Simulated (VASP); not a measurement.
VASP runs on Co2CsAs2 (space group I4/mmm) share one base input (PBEsol GGA, plane waves, VASP's PBE PAW potentials (set 64)) and change the settings named in each case.

POSCAR:
```
Cs(CoAs)2
1
   -1.9005470000     1.9005470000     7.5396030000
    1.9005470000    -1.9005470000     7.5396030000
    1.9005470000     1.9005470000    -7.5396030000
Cs Co As
1 2 2
Direct
  0.0000000000   0.0000000000   0.0000000000
  0.7500000000   0.2500000000   0.5000000000
  0.2500000000   0.7500000000   0.5000000000
  0.3360100000   0.3360100000   0.0000000000
  0.6639900000   0.6639900000   0.0000000000
```

**INCAR**
```
GGA=PS
ISMEAR=0
ISIF=2   # forces and stress, cell fixed
EDIFF=1E-6   # SCF stop (eV)
LWAVE=.False.
LREAL=.False.
LASPH=.True.
SIGMA=0.136
NELM=100   # most electronic steps
LMAXMIX=4
ENCUT=300   # plane-wave cut-off (eV)
LCHARG=.False.
SYSTEM=Cs(CoAs)2
PREC=Accurate
ALGO=Normal   # blocked Davidson
```

**KPOINTS**
```
Automatic
0
G
6 6 6
```

POTCAR, in this order: Cs_sv Co As (PBE.64 set). Program: vasp_std.

```json
[
 {"change": "base run", "E(σ→0) (eV/atom)": "-5.7493", "pressure (GPa)": "-2.69", "largest force (eV/Å)": "0.142", "−TS (eV)": "-0.0151"},
 {"change": "GGA removed, POTCAR Cs_sv Co As (LDA.64 set)", "E(σ→0) (eV/atom)": "-6.0852", "pressure (GPa)": "-5.32", "largest force (eV/Å)": "0.469", "−TS (eV)": "-0.0158"},
 {"change": "GGA_COMPAT = .FALSE., LNONCOLLINEAR = .TRUE., LSORBIT = .TRUE., MAGMOM = 0.0 0.0 0.0 0.0 0.0 0.0 0.0 0.0 0.0 0.0 0.0 0.0 0.0 0.0 0.0, program vasp_ncl", "E(σ→0) (eV/atom)": "-5.7904", "pressure (GPa)": "?", "largest force (eV/Å)": "?", "−TS (eV)": "?"},
 {"change": "KPOINTS 4×4×4 Γ-centred mesh", "E(σ→0) (eV/atom)": "-5.7433", "pressure (GPa)": "-2.57", "largest force (eV/Å)": "0.105", "−TS (eV)": "-0.0239"}
]
```

### Question
What belongs in the gaps?

### Answer

- GGA_COMPAT = .FALSE., LNONCOLLINEAR = .TRUE., LSORBIT = .TRUE., MAGMOM = 0.0 0.0 0.0 0.0 0.0 0.0 0.0 0.0 0.0 0.0 0.0 0.0 0.0 0.0 0.0, program vasp_ncl, pressure (GPa): -2.67
- GGA_COMPAT = .FALSE., LNONCOLLINEAR = .TRUE., LSORBIT = .TRUE., MAGMOM = 0.0 0.0 0.0 0.0 0.0 0.0 0.0 0.0 0.0 0.0 0.0 0.0 0.0 0.0 0.0, program vasp_ncl, largest force (eV/Å): 0.136
- GGA_COMPAT = .FALSE., LNONCOLLINEAR = .TRUE., LSORBIT = .TRUE., MAGMOM = 0.0 0.0 0.0 0.0 0.0 0.0 0.0 0.0 0.0 0.0 0.0 0.0 0.0 0.0 0.0, program vasp_ncl, −TS (eV): -0.0150

Energies of different potentials or functionals have different zeros.  Unless said otherwise, spin-orbit coupling is left out, though it shifts the bands of the heavy elements here. At 300 eV the pressure can carry a Pulay error. The 6×6×6 mesh isn't shown to be converged: between it and 4×4×4, pressure, force and −TS move by more than they do with spin-orbit coupling, so those small shifts may depend on the mesh.

Left out are runs that ran out of time, are held back, or changed the cell or the kind of run, fixed moments of cells without a moment, rows past the twelfth, gaps on odd meshes, pressures of charged cells and columns that move by less than the noise.

The structure comes from a computed database's Co2CsAs2 entry (I4/mmm); how it stands against other phases isn't given here. All runs are non-magnetic: moments on cobalt were not tried, though they could change energies, forces and pressures. The cell was not relaxed at this level, forces remain on its atoms, its lattice was scaled by up to 2.5 %. VASP warned that the highest band is occupied, so more bands are needed.
